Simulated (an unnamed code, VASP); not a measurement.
**Hf in two plane-wave programs**

One calculation is typed for both programs; each brings its own data sets. How far apart do they land? The cell is taken from a series of runs on this material, whose earlier steps may have relaxed, scaled, displaced or heated it; both programs get it as it stands.

Method: plane waves, with VASP 6.6.1 beside it; LDA, in the unnamed code.

## Step 1: The starting structure

The structure is cubic, space group Im-3m (No. 229). The conventional cell has a = 3.442 Å, b = 3.442 Å, c = 3.442 Å, α = 90.00°, β = 90.00°, γ = 90.00°. Hf has 8 Hf at 2.98 Å nearest.

As a file:

```
Hf
1.0
    -1.72096    1.72096    1.72096
     0.00000   -3.44192    3.44192
     5.16288    1.72096    1.72096
Hf
4
Direct
  0.00000 0.00000 0.00000
  0.75000 0.50000 0.25000
  0.50000 0.00000 0.50000
  0.25000 0.50000 0.75000
```

## Step 2: VASP: single point, LDA, pair 1

With cell and atoms fixed, the geometry can't cause a difference; cores, projectors, grids and the points listed under the comparison can.

Lines of VASP's logs that name or quote its potential files are left out.

The input, INCAR:

```
SYSTEM = Hf
PREC = Accurate
ENCUT = 500
EDIFF = 1E-06
NELM = 120
ISMEAR = 1
SIGMA = 0.2
LREAL = .FALSE.
ALGO = Normal
GGA = PW92
NBANDS = 26
LASPH = .TRUE.
LORBIT = 11
LWAVE = .FALSE.
LCHARG = .FALSE.
ISIF = 2
GGA_COMPAT = .FALSE.
KPAR = 2
```

The input, POSCAR:

```
Hf
1.0
   -1.7209589871      1.7209589871      1.7209589871
    0.0000000000     -3.4419179742      3.4419179742
    5.1628769613      1.7209589871      1.7209589871
Hf
4
Direct
    0.0000000000      0.0000000000      0.0000000000
    0.7500000000      0.5000000000      0.2500000000
    0.5000000000      0.0000000000      0.5000000000
    0.2500000000      0.5000000000      0.7500000000
```

The input, KPOINTS:

```
Automatic mesh
0
Gamma
14 10 8
0 0 0
```

Potentials, in the order of the species: Hf_pv (LDA family, release 64).

Started as:

```sh
$ mpirun -np 2 vasp_std
```

Numbers of over 12 decimals in the logs are rounded to 6 here.

The log of the run:

```text
[banner, memory and clock lines left out]
running    2 mpi-ranks, on    1 nodes
 distrk:  each k-point on    1 cores,    2 groups
 distr:  one band on    1 cores,    1 groups

 POSCAR found type information on POSCAR Hf
 POSCAR found :  1 types and       4 ions
|                                                                             |
|               ----> ADVICE to this user running VASP <----                  |
|                                                                             |
|     You enforced a specific xc type in the INCAR file but a different       |
|     [... a line on the potential file left out ...]
|     I HOPE YOU KNOW WHAT YOU ARE DOING!                                     |
|                                                                             |

 LDA part: xc-table for (Slater(with rela. corr.)+PW92), standard interpolation
 POSCAR, INCAR and KPOINTS ok, starting setup
 FFT: planning ... GRIDC
 FFT: planning ... GRID_SOFT
 FFT: planning ... GRID
 WAVECAR not read
 entering main loop
       N       E                     dE             d eps       ncg     rms          rms(c)
DAV:   1     0.145026834579E+03    0.14503E+03   -0.22173E+04 18312   0.144E+03
DAV:   2    -0.353104897003E+02   -0.18034E+03   -0.17688E+03 21428   0.339E+02
DAV:   3    -0.432021884935E+02   -0.78917E+01   -0.76167E+01 24174   0.437E+01
DAV:   4    -0.433773186892E+02   -0.17513E+00   -0.17308E+00 21380   0.628E+00
DAV:   5    -0.433807211170E+02   -0.34024E-02   -0.33946E-02 22824   0.754E-01    0.916E+01
DAV:   6    -0.424716192368E+02    0.90910E+00   -0.83140E-01 19184   0.519E+00    0.525E+01
DAV:   7    -0.421668740713E+02    0.30475E+00   -0.12088E+00 18816   0.605E+00    0.265E+00
DAV:   8    -0.421556724293E+02    0.11202E-01   -0.83227E-02 20178   0.162E+00    0.997E-02
DAV:   9    -0.421558094725E+02   -0.13704E-03   -0.19962E-03 22662   0.243E-01    0.198E-01
DAV:  10    -0.421558105875E+02   -0.11150E-05   -0.23564E-04 21754   0.981E-02    0.420E-01
DAV:  11    -0.421557816120E+02    0.28976E-04   -0.63762E-05 19666   0.486E-02    0.828E-03
DAV:  12    -0.421557817901E+02   -0.17814E-06   -0.29100E-06 19442   0.102E-02
   1 F= -.42155782E+02 E0= -.42157347E+02  d E =0.469582E-02
```

From OUTCAR (step 2):

```text
ion  position               nearest neighbor table
   1  0.000  0.000  0.000-   2 2.98   3 2.98   4 2.98   2 2.98   4 2.98   3 2.98   2 3.44   2 3.44
                             3 3.44   4 3.44   3 3.44   4 3.44
   2  0.750  0.500  0.250-   1 2.98   3 2.98   4 2.98   1 2.98   3 2.98   4 2.98   3 3.44   3 3.44
                             1 3.44   4 3.44   4 3.44   1 3.44
   3  0.500  0.000  0.500-   1 2.98   2 2.98   4 2.98   2 2.98   4 2.98   1 2.98   4 3.44   4 3.44
                             1 3.44   2 3.44   1 3.44   2 3.44
   4  0.250  0.500  0.750-   1 2.98   2 2.98   3 2.98   1 2.98   3 2.98   2 2.98   1 3.44   1 3.44
                             2 3.44   3 3.44   2 3.44   3 3.44

  LATTYP: Found a simple monoclinic cell.
 ALAT       =     2.9807884034
 B/A-ratio  =     1.6329931619
 C/A-ratio  =     1.9148542155
 COS(beta)  =    -0.1740776560

 Subroutine GETGRP returns: Found  4 space group operations
 (whereof  4 operations were pure point group operations)

The static configuration has the point symmetry C_2h.

 Found    348 irreducible k-points:

   k-points           NKPTS =    348   k-points in BZ     NKDIM =    348   number of bands    NBANDS=     26

   dimension x,y,z NGX =    24 NGY =   36 NGZ =   42
   dimension x,y,z NGXF=    48 NGYF=   72 NGZF=   84

   ENCUT  =  500.0 eV  36.75 Ry    6.06 a.u.   5.43  8.87 10.41*2*pi/ulx,y,z

   NELECT =      40.0000    total number of electrons

 k-points in reciprocal lattice and weights: Automatic mesh
   0.00000000  0.00000000  0.00000000       0.001
   0.07142857  0.00000000  0.00000000       0.002
   0.14285714  0.00000000  0.00000000       0.002
   0.21428571  0.00000000  0.00000000       0.002
   0.28571429  0.00000000  0.00000000       0.002
   0.35714286  0.00000000  0.00000000       0.002
   0.42857143  0.00000000  0.00000000       0.002
   0.50000000  0.00000000  0.00000000       0.001
   0.00000000  0.10000000  0.00000000       0.002
[...]
0.42857143  0.50000000  0.50000000       0.002
   0.50000000  0.50000000  0.50000000       0.001

 average (electrostatic) potential at core
       1 -36.6807       2 -36.6807       3 -36.6807       4 -36.6807

 E-fermi :   5.0980

 k-point     1 :       0.0000    0.0000    0.0000
  band No.  band energies     occupation
    ...
     17       4.3277      2.00000
     18       4.3277      2.00000
     19       4.3805      2.00000
     20       5.1207      0.80885
     21       5.1207      0.80885
     22       6.6135     -0.00000
     23       6.6139     -0.00000
     24       6.6142     -0.00000
     25       6.7280     -0.00000
     26       9.3039      0.00000

 k-point     2 :       0.0714    0.0000    0.0000
  band No.  band energies     occupation
    ...
     16       2.8884      2.00000
     17       4.2651      2.00000
     18       4.3324      2.00000
     19       4.4906      2.00015
     20       4.8150      2.06243
     21       5.4402     -0.03614
     22       6.4395     -0.00000
     23       6.5211     -0.00000
     24       6.5450     -0.00000
     25       6.7786     -0.00000
    ...

 k-point     3 :       0.1429    0.0000    0.0000
  band No.  band energies     occupation
    ...
     16       3.4745      2.00000
     17       4.1080      2.00000
     18       4.3054      2.00000
     19       4.4811      2.00012
     20       4.7776      2.04597
     21       5.7783     -0.00002
     22       5.8972     -0.00000
     23       6.2468     -0.00000
     24       6.3139     -0.00000
     25       7.2725     -0.00000
    ...

  Total        0.0123757      0.0169505      0.0169505     -0.0147252      0.0061759     -0.0147252
  in kB        0.2431352      0.3330128      0.3330128     -0.2892954      0.1213327     -0.2892954
  external PRESSURE =       0.3030536 kB  Pullay stress =       0.0000000 kB

  energy-cutoff  :      500.00
  volume of cell :       81.55
      direct lattice vectors                 reciprocal lattice vectors
    -1.720958987  1.720958987  1.720958987    -0.145267843  0.217901765  0.217901765
     0.000000000 -3.441917974  3.441917974     0.000000000 -0.145267843  0.145267843
     5.162876961  1.720958987  1.720958987     0.145267843  0.072633922  0.072633922

 POSITION                                       TOTAL-FORCE (eV/Angst)
 -----------------------------------------------------------------------------------
      0.00000      0.00000      0.00000        -0.000000      0.000000     -0.000000
      0.00000      0.00000      3.44192         0.000000     -0.000000     -0.000000
      1.72096      1.72096      1.72096         0.000000      0.000000      0.000000
      3.44192      0.00000      3.44192        -0.000000     -0.000000      0.000000
 -----------------------------------------------------------------------------------
    total drift:                               -0.000000      0.000000      0.000000

  FREE ENERGIE OF THE ION-ELECTRON SYSTEM (eV)
  ---------------------------------------------------
  free  energy   TOTEN  =       -42.1557817901 eV

  energy  without entropy=      -42.1604776085  energy(sigma->0) =      -42.15734706

 total charge
# of ion       s       p       d       tot
------------------------------------------
    1        0.406   6.374   1.762   8.542
    2        0.406   6.374   1.762   8.542
    3        0.406   6.374   1.762   8.542
    4        0.406   6.374   1.762   8.542
--------------------------------------------------
tot          1.624  25.496   7.048  34.168

[... 3 further parts left out ...]
```

Harder data sets than Hf_pv exist (the GW ones), and pressures, volumes and forces can shift noticeably with them.

## Step 3: unnamed code: single point, LDA, pair 1

The unnamed code runs on its PAW soft_1 files.

The same cell, functional (in two slightly different forms), mesh and smearing now go to the unnamed code, which takes its cutoff from its data sets.

The input, input.yaml:

```yaml
crystal:
  lattice:
    - [-1.7209589871, 1.7209589871, 1.7209589871]
    - [0.0, -3.4419179742, 3.4419179742]
    - [5.1628769613, 1.7209589871, 1.7209589871]
  atoms:
    - { symbol: Hf, position: [0.0, 0.0, 0.0] }
    - { symbol: Hf, position: [0.75, 0.5, 0.25] }
    - { symbol: Hf, position: [0.5, 0.0, 0.5] }
    - { symbol: Hf, position: [0.25, 0.5, 0.75] }
kpoints:
  mp_grid: { grid: [14, 10, 8] }
hamiltonian:
  xc: lda
  pseudopotentials: { kind: paw, paw: { folder: soft_1 }, xc_functional: pbe }
scf:
  occupations: { method: methfessel_paxton, width: 0.2 }
output:
  forces: true
  stress: true
  eigenvalues: true
```

Started as:

```sh
$ dft run input.yaml --threads 4 --pin off --max-ram 16384MiB --backend cpu --events-out ev --progress --plain --runs-dir out
```

The log of the run:

```text
Engine: dft, x86_64-unknown-linux-gnu
Pseudopotentials: kind: paw
Pseudopotential: Hf, paw, valence charge 26, recommended cutoff 420 eV (normal), soft_1/Hf.paw
Functional definition: SPW92
  exchange = slater_x
  correlation = pw_c
Crystal: 4 atoms, lattice volume = 81.551 Å³
Basis set: ecut = 420 eV, 1565 PW (Γ)
Bands: 63, of which v1, the nominal top of the filled ones, is band 52 counted from 1 (51 counted from 0)
Symmetry: 16 space group operations
Space group: Im-3m (ITA 229), of the structure as read, at distance tolerance 4.3e-5 Å
k-points: 348 of 1120
Non-local potential: Hf, projectors of the file, l = 0: 3, l = 1: 2, l = 2: 2, l = 3: 3
PAW form: soft (Blöchl's): semilocal exchange-correlation on the pseudo side does not see the compensation charge
PAW frozen core: Hf, regenerated for the run's functional, and the local potential with it (the file was generated under x = pbe(κ = 0.804, μ = 0.219515), c = pbe(β = 0.066725))
PAW one-centre angular grid: Hf, 590 points (default); XC on 64 Gauss nodes
Initial density: superposition of atomic densities (chi_scale 0.1, normalization cell)
Initial wavefunctions: pseudopotential atomic-orbital guess
Functional: x = slater, c = lda
SCF iter   1: F=—  HF=-61909.727004 eV  |F-HF|=—  |Δ(HF+E_count)|=         —  Δρ=2.84e-2  dr2=8.15e-1  ethr=3.10e-3  ⟨swp⟩=5.8  Hψ=68144  notcnv=0
preconditioner: auto → Kerker (q_TF=auto, 2.841 Å⁻¹)  [metal: Δε(μ)=0.001 eV  Ē_g=16.764 eV  σ=0.200 eV  W_gap=0.00  n_scr=36 (ndim 8)  ℏωp=40.3 eV  f_vac=0.000  D(μ)=6.40/eV (n_scr^D=74)]
SCF iter   2: F=—  HF=-61909.516930 eV  |F-HF|=—  |Δ(HF+E_count)|=   2.10e-1  S|Δr|=    0.00e0  Δρ=1.63e-2  dr2=2.80e-1  ethr=7.84e-4  ⟨swp⟩=2.8  Hψ=41762  notcnv=0  defer=173
SCF iter   3: F=—  HF=-61909.435617 eV  |F-HF|=—  |Δ(HF+E_count)|=   8.13e-2  S|Δr|=    0.00e0  Δρ=7.68e-3  dr2=5.88e-2  ethr=2.69e-4  ⟨swp⟩=2.0  Hψ=33797  notcnv=0  defer=173
SCF iter   4: F=—  HF=-61909.386214 eV  |F-HF|=—  |Δ(HF+E_count)|=   4.94e-2  S|Δr|=    0.00e0  Δρ=2.80e-3  dr2=3.05e-3  ethr=5.65e-5  ⟨swp⟩=2.3  Hψ=39423  notcnv=0  defer=173
SCF iter   5: F=—  HF=-61909.388541 eV  |F-HF|=—  |Δ(HF+E_count)|=   2.33e-3  S|Δr|=    0.00e0  Δρ=4.14e-4  dr2=1.44e-4  ethr=2.93e-6  ⟨swp⟩=3.1  Hψ=40589  notcnv=0  defer=173
SCF iter   6: F=—  HF=-61909.388729 eV  |F-HF|=—  |Δ(HF+E_count)|=   1.89e-4  S|Δr|=    0.00e0  Δρ=1.01e-4  dr2=4.50e-6  ethr=1.38e-7  ⟨swp⟩=4.1  Hψ=43816  notcnv=0  defer=173
SCF iter   7: F=—  HF=-61909.388725 eV  |F-HF|=—  |Δ(HF+E_count)|=   3.96e-6  S|Δr|=    0.00e0  Δρ=2.03e-5  dr2=2.05e-7  ethr=4.32e-9  ⟨swp⟩=5.1  Hψ=57658  notcnv=1  defer=983
SCF iter   8: F=-61909.388726 eV  HF=-61909.388726 eV  |F-HF|=4.66e-10  |Δ(HF+E_count)|=   1.66e-7  S|Δr|=    0.00e0  Δρ=2.76e-6  dr2=3.91e-9  ethr=1.00e-12  ⟨swp⟩=7.0  Hψ=254906  notcnv=0
SCF 1 converged in 8 iterations: F = -61909.388726 eV  dr2 = 3.91e-9
  Residual-converged pass: ⟨swp⟩=1.1  Hψ=23469  notcnv=0  max |occ|·‖R‖ = 6.0e-6 eV (tolerance 6.7e-6 eV)  dr2=3.91e-9  dr2_onsite=2.11e-9  max |Δocc| = 4.8e-13
  greatest PAW one-centre occupation: 0.998 electrons in one spin orbital (limit 2), on the Hf atom at site 3 (counted from 0), in its partial waves of l = 3
SCF converged after 8 iterations
Stability not checked: this state was not tested for a lower state beside it, because cold or Methfessel-Paxton smearing, or corrected tetrahedra, fill the levels in a way that the test cannot read (fill_not_monotonic; see scf.lower_state_search)
Free energy (F): -61909.388726 eV
Harris-Foulkes:  -61909.388726 eV  (|F-HF|=4.66e-10)
Internal energy: -61909.393103 eV  (E = F + TS)
E sigma→0 (E₀):  -61909.389820 eV
Entropy (-TS):   0.004377 eV (1.094 meV/atom)
Fermi energy:    19.385271 eV
--- Per-component energies (eV) ---
  E_band       = 148.040813
  E_kinetic    = 1655.568784
  E_local      = -24292.325602  (includes V_loc(G=0)·N_el)
  E_nonlocal   = 283.590486
  E_hartree    = 11895.169458
  E_xc         = -1063.178955
  E_vxc        = -1027.065851  (∫ρ·V_xc dr)
  E_paw        = -29813.661342  (= ΣΔE_a)
  E_vpaw       = -262.061735  (= ΣTr[D̂ρ^β])
  E_aug_tail   = 0.000463  (compensation charges beyond the density's cutoff)
  E_ewald      = -20584.384747
  E_core_change = 9.828352  (= ΣΔE_core)
  E_smearing   = 0.004377  (= −TS)
  E_closure    = -0.000000  (closes the sum)
  Σ components = -61909.388726   (vs F -61909.388726, Δ=0.00e0)
--- Forces (eV/Å), atoms counted from 1 ---
  atom   1  Hf     0.00000000     0.00000000     0.00000000
  atom   2  Hf    -0.00000000    -0.00000000    -0.00000000
  atom   3  Hf     0.00000000     0.00000000     0.00000000
  atom   4  Hf     0.00000000    -0.00000000     0.00000000
  max |Σ_I F_I| component: 2.19e-27 eV/Å
--- Stress (GPa, compression-positive) ---
        0.004699      -0.050587      -0.050587
       -0.050587       0.022369       0.031816
       -0.050587       0.031816       0.022369
  P = ⅓ Tr σ = 0.0165 GPa (0.165 kbar)
--- Band table (eV; the first three rows and the last of 348) ---
  k-point 0: bands = [... 48 lower, 18.6175, 18.6175, 18.6682, 19.4016, 19.4016, 20.8953, 20.8955, 20.8957, ... 7 higher]
  k-point 1: bands = [... 48 lower, 18.5978, 18.6888, 18.7896, 19.3511, 19.3955, 20.8114, 20.8247, 20.8484, ... 7 higher]
  k-point 2: bands = [... 48 lower, 18.7289, 18.7311, 19.1001, 19.1157, 19.4742, 20.3945, 20.6201, 20.6908, ... 7 higher]
  k-point 347: bands = [... 48 lower, 18.1167, 18.1167, 18.6683, 18.6683, 20.9812, 20.9812, 21.1521, 21.1521, ... 7 higher]
```

Run time: 31 s. Hardware: 4 threads of Intel Xeon Platinum 8259CL at 2.50GHz (Skylake/Cascade Lake), shared host; peak memory 1.4 GiB.

The run ends at a pressure of 0.02 GPa.

## Step 4: Comparison

Known differences besides the potentials themselves: the data sets hold 104 valence electrons in the unnamed code (on its PAW soft_1 files) and 40 in VASP; the cutoff is 420 eV in the unnamed code and 500 eV in VASP; VASP's log shows a relativistic correction to its local exchange, the unnamed code's none. Total energies have different zeros and are not compared.

Both answers:

```tsv
quantity	unnamed code	VASP	difference
pressure (GPa)	0.02	0.03	-0.01
```

## Step 5: VASP: single point, LDA, pair 2

A single point takes one fixed geometry, so differences don't come from the geometry; what else differs is listed under the comparison.

INCAR is that of step 2.

The input, POSCAR:

```
Hf
1.0
   -1.7209589871      1.7209589871      1.7209589871
    0.0000000000     -3.4419179742      3.4419179742
    5.1628769613      1.7209589871      1.7209589871
Hf
4
Direct
    0.0120548708      0.0000000000      0.9978278499
    0.7379451292      0.5000000000      0.2521721501
    0.4879451292      0.0000000000      0.5021721501
    0.2620548708      0.5000000000      0.7478278499
```

KPOINTS is that of step 2.

Started as:

```sh
$ mpirun -np 2 vasp_std
```

The log of the run:

```text
[banner, memory and clock lines left out]
running    2 mpi-ranks, on    1 nodes
[...]
[... a notice as in an earlier step ...]

 LDA part: xc-table for (Slater(with rela. corr.)+PW92), standard interpolation
 POSCAR, INCAR and KPOINTS ok, starting setup
[...]
entering main loop
       N       E                     dE             d eps       ncg     rms          rms(c)
DAV:   1     0.145134405615E+03    0.14513E+03   -0.22170E+04 18312   0.144E+03
DAV:   2    -0.352329277878E+02   -0.18037E+03   -0.17689E+03 21406   0.339E+02
DAV:   3    -0.432074422899E+02   -0.79745E+01   -0.76758E+01 24128   0.438E+01
DAV:   4    -0.433888927134E+02   -0.18145E+00   -0.17946E+00 21472   0.638E+00
[...]
DAV:  12    -0.421612353712E+02    0.14129E-05   -0.28083E-05 21410   0.372E-02    0.121E-01
DAV:  13    -0.421612333728E+02    0.19984E-05   -0.87736E-06 20244   0.205E-02    0.141E-02
DAV:  14    -0.421612333121E+02    0.60654E-07   -0.12171E-06 10904   0.768E-03
   1 F= -.42161233E+02 E0= -.42162293E+02  d E =0.317912E-02
```

Parts of OUTCAR (step 5):

```text
  Total        0.0171169      0.0641245      0.0641245     -0.0611293      0.0156840     -0.0611293
  in kB        0.3362824      1.2598051      1.2598051     -1.2009594      0.3081317     -1.2009591
  external PRESSURE =       0.9519642 kB  Pullay stress =       0.0000000 kB

 POSITION                                       TOTAL-FORCE (eV/Angst)
 -----------------------------------------------------------------------------------
      5.13092      1.73797      1.73797        -0.034484      0.020356      0.020356
      0.03196     -0.01701      3.42491         0.034484     -0.020356     -0.020356
      1.75292      1.70395      1.70395         0.066679     -0.038662     -0.038662
      3.40996      0.01701      3.45893        -0.066679      0.038662      0.038662
 -----------------------------------------------------------------------------------
    total drift:                               -0.000000      0.000000     -0.000000

  FREE ENERGIE OF THE ION-ELECTRON SYSTEM (eV)
  ---------------------------------------------------
  free  energy   TOTEN  =       -42.1612333121 eV

  energy  without entropy=      -42.1644124326  energy(sigma->0) =      -42.16229302

[... 2 parts as in an earlier step ...]

[... 1 further part left out ...]
[key lines of the parts left out:]
E-fermi :   5.0965
```

The run ends at a pressure of 0.10 GPa, with forces up to 0.086 eV/Å.

## Step 6: unnamed code: single point, LDA, pair 2

The same cell, functional (in two slightly different forms), mesh and smearing now go to the unnamed code, which takes its cutoff from its data sets.

The cell is taken from a series of runs on this material, whose earlier steps may have relaxed, scaled, displaced or heated it; both programs get it as it stands.

input.yaml, the sections that differ from step 3:

```yaml
crystal:
  lattice:
    - [-1.7209589871, 1.7209589871, 1.7209589871]
    - [0.0, -3.4419179742, 3.4419179742]
    - [5.1628769613, 1.7209589871, 1.7209589871]
  atoms:
    - { symbol: Hf, position: [0.0120548708, 0.0, -0.0021721501] }
    - { symbol: Hf, position: [0.7379451292, 0.5, 0.2521721501] }
    - { symbol: Hf, position: [0.4879451292, 0.0, 0.5021721501] }
    - { symbol: Hf, position: [0.2620548708, 0.5, 0.7478278499] }
# kpoints, hamiltonian, scf, output: as in step 3
```

Started as:

```sh
$ dft run input.yaml --threads 4 --pin off --max-ram 16384MiB --backend cpu --events-out ev --progress --plain --runs-dir out
```

The log of the run:

```text
[...]
Crystal: 4 atoms, lattice volume = 81.551 Å³
Basis set: ecut = 420 eV, 1565 PW (Γ)
Bands: 63, of which v1, the nominal top of the filled ones, is band 52 counted from 1 (51 counted from 0)
Symmetry: 4 space group operations
[...]
k-points: 348 of 1120
[...]
k-point 0: bands = [... 48 lower, 18.6168, 18.6173, 18.6785, 19.3946, 19.4081, 20.8854, 20.9059, 20.9086, ... 7 higher]
  k-point 1: bands = [... 48 lower, 18.5976, 18.7004, 18.7888, 19.3521, 19.3939, 20.8118, 20.8143, 20.8576, ... 7 higher]
  k-point 2: bands = [... 48 lower, 18.7311, 18.7417, 19.0990, 19.1171, 19.4725, 20.3951, 20.6097, 20.6974, ... 7 higher]
  k-point 347: bands = [... 48 lower, 18.1096, 18.1096, 18.6772, 18.6772, 20.8937, 20.8937, 21.2333, 21.2333, ... 7 higher]
[key lines of the parts left out:]
SCF converged after 9 iterations
Free energy (F): -61909.394177 eV
Fermi energy:    19.384052 eV
P = ⅓ Tr σ = 0.0769 GPa (0.769 kbar)
```

It took 35 s on 4 threads of Intel Xeon Platinum 8259CL at 2.50GHz (Skylake/Cascade Lake), shared host; peak memory 1.4 GiB.

The run ends at a pressure of 0.08 GPa, with forces up to 0.086 eV/Å.

(Continued in part 2 of 2.)

[Lines on the potential files, build, host, timing and source positions are cut from VASP's logs without a mark.]

[Logs are printed without paths, hosts, clocks, repeated set-up lines and the standing remarks that a program may print on its own settings, such as how far it seeks lower states.]

[Hosts, paths, dates, database ids (printed as entryN), source tags and the programs' standing remarks are cut or masked in the printed files.]

[VASP runs that did not converge can be left out without a line of their own.]
